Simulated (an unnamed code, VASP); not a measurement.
# Cross-check of SiC between VASP and the unnamed code, part 2 of 2

Aim: how closely do two programs agree when they are given the same cell, functional and k mesh? The cell is taken from a series of runs on this material, whose earlier steps may have relaxed, scaled, displaced or heated it; both programs get it as it stands.

VASP 6.6.1 and the unnamed code.

So far: The starting structure; VASP: relaxation of cell and atoms, r2SCAN.

## Step 3: unnamed code: relaxation of cell and atoms, r2SCAN

Level of this step: the unnamed code beside VASP: Kohn-Sham DFT, plane waves, r2SCAN (unnamed code).

The unnamed code runs on its PAW soft_1 files.

The same cell, functional, mesh and smearing now go to the unnamed code.

input.yaml reads:

```yaml
crystal:
  lattice:
    - [3.08, 0.0, 0.0]
    - [-1.54, 2.66735824, 0.0]
    - [0.0, 0.0, 20.11847575]
  atoms:
    - { symbol: Si, position: [0.33333333, 0.66666667, 0.0] }
    - { symbol: Si, position: [0.66666667, 0.33333333, 0.125] }
    - { symbol: Si, position: [0.0, 0.0, 0.25] }
    - { symbol: Si, position: [0.33333333, 0.66666667, 0.375] }
    - { symbol: Si, position: [0.66666667, 0.33333333, 0.5] }
    - { symbol: Si, position: [0.33333333, 0.66666667, 0.625] }
    - { symbol: Si, position: [0.0, 0.0, 0.75] }
    - { symbol: Si, position: [0.66666667, 0.33333333, 0.875] }
    - { symbol: C, position: [0.33333333, 0.66666667, 0.09375] }
    - { symbol: C, position: [0.66666667, 0.33333333, 0.21875] }
    - { symbol: C, position: [0.0, 0.0, 0.34375] }
    - { symbol: C, position: [0.33333333, 0.66666667, 0.46875] }
    - { symbol: C, position: [0.66666667, 0.33333333, 0.59375] }
    - { symbol: C, position: [0.33333333, 0.66666667, 0.71875] }
    - { symbol: C, position: [0.0, 0.0, 0.84375] }
    - { symbol: C, position: [0.66666667, 0.33333333, 0.96875] }
kpoints:
  mp_grid: { grid: [12, 12, 2] }
scf:
  occupations: { method: fermi_dirac, width: 0.02 }
hamiltonian:
  xc: r2scan
  pseudopotentials: { kind: paw, paw: { folder: soft_1 } }
basis:
  ecutwfc: 600
output:
  forces: true
  stress: true
relax:
  f_tol: 0.005
  max_steps: 70
  cell: { stress_tol: 0.02, p_target: 0 }
```

On the command line:

```console
$ dft run input.yaml --threads 4 --pin off --max-ram 10240MiB --backend cpu --events-out ev --progress --plain --runs-dir out
```

Numbers of over 12 decimals in the logs are rounded to 6 here.

The log of the run:

```text
Engine: dft, aarch64-unknown-linux-gnu
Pseudopotentials: kind: paw
Pseudopotential: Si, paw, valence charge 4, recommended cutoff 500 eV (meta_gga), soft_1/Si.paw
Pseudopotential: C, paw, valence charge 4, recommended cutoff 500 eV (meta_gga), soft_1/C.paw
Functional definition: r2SCAN
  parameter k0 = 0.174
  parameter k1 = 0.065
  parameter a1 = 4.9479
  exchange = r2scan_x(k0 = k0, k1 = k1, a1 = a1)
  correlation = r2scan_c
Crystal: 16 atoms, lattice volume = 165.283 Å³
Basis set: ecut = 600 eV, 5505 PW (Γ), exchange–correlation on 100×100×648 points (64 copies of the dense FFT grid, shifted against one another)
Bands: 48, of which v1, the nominal top of the filled ones, is band 32 counted from 1 (31 counted from 0)
Symmetry: 12 space group operations
Space group: P63mc (ITA 186), of the structure as read, at distance tolerance 5.5e-5 Å
k-points: 38 of 288
Non-local potential: Si, projectors of the file, l = 0: 2, l = 1: 2, l = 2: 1
Non-local potential: C, projectors of the file, l = 0: 2, l = 1: 2, l = 2: 1
PAW form: soft (Blöchl's): semilocal exchange-correlation on the pseudo side does not see the compensation charge
PAW frozen core: Si, regenerated for the run's functional (the file was generated under x = pbe(κ = 0.804, μ = 0.219515), c = pbe(β = 0.066725))
PAW frozen core: C, regenerated for the run's functional (the file was generated under x = pbe(κ = 0.804, μ = 0.219515), c = pbe(β = 0.066725))
PAW one-centre angular grid: Si, 302 points (default); XC on 160 Gauss nodes
PAW one-centre angular grid: C, 302 points (default); XC on 219 of its mesh's 2255 points in the sphere
Initial density: superposition of atomic densities (chi_scale 0.1, normalization cell, long waves kept (reshape's long-wave potential 0.00 eV rms))
Initial wavefunctions: pseudopotential atomic-orbital guess
Functional: x = r2scan, c = r2scan; τ floored in thin density (d = 2e-4 eV/Å³)
SCF iter   1: F=—  HF=-7139.425085 eV  |F-HF|=—  |Δ(HF+E_count)|=         —  Δρ=1.33e-1  dr2=3.61e1  dr2_τ=4.14e0  ethr=3.10e-3  ⟨swp⟩=7.3  Hψ=9189  notcnv=0  defer=75
preconditioner: auto → none  [insulator: Δε(μ)=3.616 eV  Ē_g=13.574 eV  σ=0.020 eV  W_gap=1.00  n_scr=14 (ndim 8)  ℏωp=23.1 eV  f_vac=0.000  D(μ)=0.00/eV (n_scr^D=0)  ε∞_Penn≈3.9]
SCF iter   2: F=—  HF=-7130.286300 eV  |F-HF|=—  |Δ(HF+E_count)|=    9.14e0  Δρ=4.37e-2  dr2=1.58e0  dr2_τ=8.13e-1  ethr=3.10e-3  ⟨swp⟩=4.0  Hψ=4745  notcnv=0  defer=401
SCF iter   3: F=—  HF=-7130.572977 eV  |F-HF|=—  |Δ(HF+E_count)|=   2.87e-1  Δρ=2.01e-2  dr2=3.48e-1  dr2_τ=1.10e-2  ethr=2.47e-3  ⟨swp⟩=2.9  Hψ=2989  notcnv=0  defer=135
automatic band count: iteration 3 solves 41 bands in place of 48: the levels show a gap, and the empty bands left out lie too high to hold charge; the band table lists the bands solved (type scf.n_extra_bands for more)
SCF iter   4: F=—  HF=-7130.665210 eV  |F-HF|=—  |Δ(HF+E_count)|=   9.22e-2  Δρ=4.82e-3  dr2=8.50e-2  dr2_τ=9.42e-4  ethr=5.44e-4  ⟨swp⟩=3.8  Hψ=2694  notcnv=0  defer=135
SCF iter   5: F=—  HF=-7130.655012 eV  |F-HF|=—  |Δ(HF+E_count)|=   1.02e-2  Δρ=8.71e-4  dr2=6.97e-4  dr2_τ=3.17e-5  ethr=1.33e-4  ⟨swp⟩=3.7  Hψ=2540  notcnv=0  defer=138
SCF iter   6: F=—  HF=-7130.655475 eV  |F-HF|=—  |Δ(HF+E_count)|=   4.63e-4  Δρ=3.22e-4  dr2=1.31e-4  dr2_τ=4.41e-6  ethr=1.09e-6  ⟨swp⟩=2.6  Hψ=2913  notcnv=0  defer=100
automatic band count: iteration 6 solves 40 bands in place of 41: the levels show a gap, and the empty bands left out lie too high to hold charge; the band table lists the bands solved (type scf.n_extra_bands for more)
SCF iter   7: F=—  HF=-7130.655534 eV  |F-HF|=—  |Δ(HF+E_count)|=   5.93e-5  Δρ=1.10e-4  dr2=2.53e-5  dr2_τ=7.78e-7  ethr=2.05e-7  ⟨swp⟩=2.0  Hψ=2334  notcnv=0  defer=100
SCF iter   8: F=—  HF=-7130.655631 eV  |F-HF|=—  |Δ(HF+E_count)|=   9.66e-5  Δρ=3.09e-5  dr2=5.70e-7  dr2_τ=2.77e-8  ethr=3.95e-8  ⟨swp⟩=2.0  Hψ=2380  notcnv=0  defer=100
SCF iter   9: F=—  HF=-7130.655632 eV  |F-HF|=—  |Δ(HF+E_count)|=   8.20e-7  Δρ=9.31e-6  dr2=6.18e-7  dr2_τ=1.23e-8  ethr=1.56e-10  ⟨swp⟩=5.9  Hψ=6791  notcnv=0
SCF iter  10: F=-7130.655631 eV  HF=-7130.655632 eV  |F-HF|=1.86e-8  |Δ(HF+E_count)|=   1.13e-7  Δρ=2.51e-6  dr2=2.44e-8  dr2_τ=4.74e-10  ethr=1.56e-10  ⟨swp⟩=3.8  Hψ=6918  notcnv=0
SCF 1 converged in 10 iterations: F = -7130.655631 eV  dr2 = 2.44e-8
  greatest PAW one-centre occupation: 0.659 electrons in one spin orbital (limit 2), on the C atom at site 12 (counted from 0), in its partial waves of l = 0
relax step   1: F+E_penalty+E_count = -7130.65563149 eV  Δ(F+E_penalty+E_count) = +0.000e0 eV  max|allowed force component| = 1.383e-1 eV/Å  Δτ_max = 0.0000 Å  P = +0.085 GPa  Ω = 165.283 Å³  (10 SCF iters, dr2 threshold 1.00e-7 eV, accepted)
[...]
relax step   3: F+E_penalty+E_count = -7130.65691595 eV  Δ(F+E_penalty+E_count) = -2.595e-4 eV  max|allowed force component| = 2.928e-2 eV/Å  Δτ_max = 0.0017 Å  P = +0.004 GPa  Ω = 165.342 Å³  energy of the carried Pulay correction = -1.407e-5 eV  (5 SCF iters, dr2 threshold 3.40e-7 eV, accepted)
[...]
relax step   4: F+E_penalty+E_count = -7130.65697832 eV  Δ(F+E_penalty+E_count) = -6.237e-5 eV  max|allowed force component| = 6.508e-4 eV/Å  Δτ_max = 0.0007 Å  P = +0.001 GPa  Ω = 165.344 Å³  energy of the carried Pulay correction = -1.461e-5 eV  (5 SCF iters, dr2 threshold 5.36e-8 eV, accepted)
[...]
relax step   5: F+E_penalty+E_count = -7130.65699592 eV  Δ(F+E_penalty+E_count) = -1.760e-5 eV  max|allowed force component| = 6.857e-4 eV/Å  Δτ_max = 0.0000 Å  P = +0.001 GPa  Ω = 165.344 Å³  stress off target by 1.23e-3 GPa  SCF on the basis re-selected at this cell (its energy is not comparable with the rows above)  (5 SCF iters)
basis re-selected at this cell: Δ(F+E_penalty+E_count) = -1.760e-5 eV, ΔP = +0.000 GPa vs the last step (what re-selecting the basis moved, of the pressure what is left beyond the Pulay correction that the steps carried, after the strain that the cell walked since its last selection, with what the two solves' SCF thresholds leave and, on support functions, any second-order correction that the steps lacked; it is no m [...]
SCF converged after 5 iterations
Free energy (F): -7130.656996 eV
Harris-Foulkes:  -7130.656996 eV  (|F-HF|=7.28e-12)
Internal energy: -7130.656996 eV  (E = F + TS)
E sigma→0 (E₀):  -7130.656996 eV
Fermi energy:    10.480376 eV
--- Per-component energies (eV) ---
  E_band       = 204.337488
  E_kinetic    = 1070.590734
  E_local      = -761.354969  (includes V_loc(G=0)·N_el)
  E_nonlocal   = 351.609908
  E_hartree    = 258.729079
  E_xc         = -811.728737
  E_vxc        = -942.745326  (∫ρ·V_xc dr)
  E_paw        = -4959.372507  (= ΣΔE_a)
  E_vpaw       = -75.042722  (= ΣTr[D̂ρ^β])
  E_aug_tail   = 0.000095  (compensation charges beyond the density's cutoff)
  E_vtau       = 43.821700  (kinetic-family band-sum trace: ∫τ·v_τ [+ j·A + Jᵃ·Aᵃ] dr)
  E_ewald      = -2278.320943
  E_core_change = -0.809656  (= ΣΔE_core)
  E_smearing   = -0.000000  (= −TS)
  E_closure    = 0.000000  (closes the sum)
  Σ components = -7130.656996   (vs F -7130.656996, Δ=0.00e0)
--- Forces (eV/Å), atoms counted from 1 ---
  atom   1  Si     0.00000000    -0.00000000     0.00012666
  atom   2  Si     0.00000000     0.00000000     0.00053986
  atom   3  Si    -0.00000000     0.00000000    -0.00068833
  atom   4  Si     0.00000000     0.00000000    -0.00026053
  atom   5  Si    -0.00000000     0.00000000     0.00012666
  atom   6  Si     0.00000000    -0.00000000     0.00053986
  atom   7  Si     0.00000000    -0.00000000    -0.00068833
  atom   8  Si     0.00000000    -0.00000000    -0.00026053
  atom   9  C      0.00000000    -0.00000000    -0.00016503
  atom  10  C      0.00000000    -0.00000000     0.00022981
  atom  11  C     -0.00000000    -0.00000000     0.00048701
  atom  12  C      0.00000000    -0.00000000    -0.00029026
  atom  13  C     -0.00000000     0.00000000    -0.00016503
  atom  14  C      0.00000000     0.00000000     0.00022981
  atom  15  C      0.00000000     0.00000000     0.00048701
  atom  16  C      0.00000000     0.00000000    -0.00029026
  max |Σ_I F_I| component: 4.16e-5 eV/Å
--- Stress (GPa, compression-positive) ---
        0.000924       0.000000       0.000000
        0.000000       0.000924      -0.000000
        0.000000      -0.000000       0.001231
  P = ⅓ Tr σ = 0.0010 GPa (0.010 kbar)
--- Relaxed structure (4 steps of the walk, 4 accepted, 1 SCFs on fresh bases) ---
  F+E_penalty+E_count = -7130.65699592 eV   max|allowed force component| = 6.857e-4 eV/Å   (the final SCF, on the basis selected at the relaxed cell)
  cell:  # Å, volume = 165.3439 Å³
    - [3.079070, 0.0, 0]
    - [-1.539535, 2.666553, 0]
    - [0, 0.0, 20.138096]
  atoms:
    - { symbol: Si, position: [0.333333, 0.666667, -1.843544193410844e-5] }
    - { symbol: Si, position: [0.666667, 0.333333, 0.125064] }
    - { symbol: Si, position: [0, 0, 0.249971] }
    - { symbol: Si, position: [0.333333, 0.666667, 0.374867] }
    - { symbol: Si, position: [0.666667, 0.333333, 0.499982] }
    - { symbol: Si, position: [0.333333, 0.666667, 0.625064] }
    - { symbol: Si, position: [0, 0, 0.749971] }
    - { symbol: Si, position: [0.666667, 0.333333, 0.874867] }
    - { symbol: C, position: [0.333333, 0.666667, 0.093995] }
    - { symbol: C, position: [0.666667, 0.333333, 0.218797] }
    - { symbol: C, position: [0, 0, 0.343730] }
    - { symbol: C, position: [0.333333, 0.666667, 0.468594] }
    - { symbol: C, position: [0.666667, 0.333333, 0.593995] }
    - { symbol: C, position: [0.333333, 0.666667, 0.718797] }
    - { symbol: C, position: [0, 0, 0.843730] }
    - { symbol: C, position: [0.666667, 0.333333, 0.968594] }
```

Together with a second run for the bands and any earlier pass of the relaxation (not shown), it took 3.2 min on 4 threads of Arm Neoverse N1, shared host.

## Step 4: Comparison

Known differences besides the potentials themselves: VASP keeps PBE cores, the unnamed code makes them for the functional; the cutoff is 600 eV in the unnamed code and 660 eV in VASP; the unnamed code adds a Pulay correction to the stress that steers its cell, VASP none. Total energies have different zeros and are not compared.

The two programs side by side:

| quantity | unnamed code | VASP | difference |
| --- | --- | --- | --- |
| volume (Å³) | 165.34 | 165.02 | +0.20 % |
| edge a after relaxation, in the typed setting (Å) | 3.079 | 3.077 | +0.07 % |
| edge c after relaxation, in the typed setting (Å) | 20.138 | 20.125 | +0.07 % |

## Step 5: What came out

| Quantity | Value |
| --- | --- |
| difference in volume (relaxation of cell and atoms, r2SCAN) | 0.20 % |

What this shows: The difference in volume is 0.20 % (relaxation of cell and atoms, r2SCAN), within the 1.2 % picked in this series as the mark of a large difference, as far as the stopping tolerances let one tell. How closely two codes agree says nothing of how well the functional describes the real material.

[Lines on the potential files, build, host, timing and source positions are cut from VASP's logs without a mark.]

[Logs are printed without paths, hosts, clocks, repeated set-up lines and the standing remarks that a program may print on its own settings, such as how far it seeks lower states.]

[Hosts, paths, dates, database ids (printed as entryN), source tags and the programs' standing remarks are cut or masked in the printed files.]

[VASP runs that did not converge can be left out without a line of their own.]
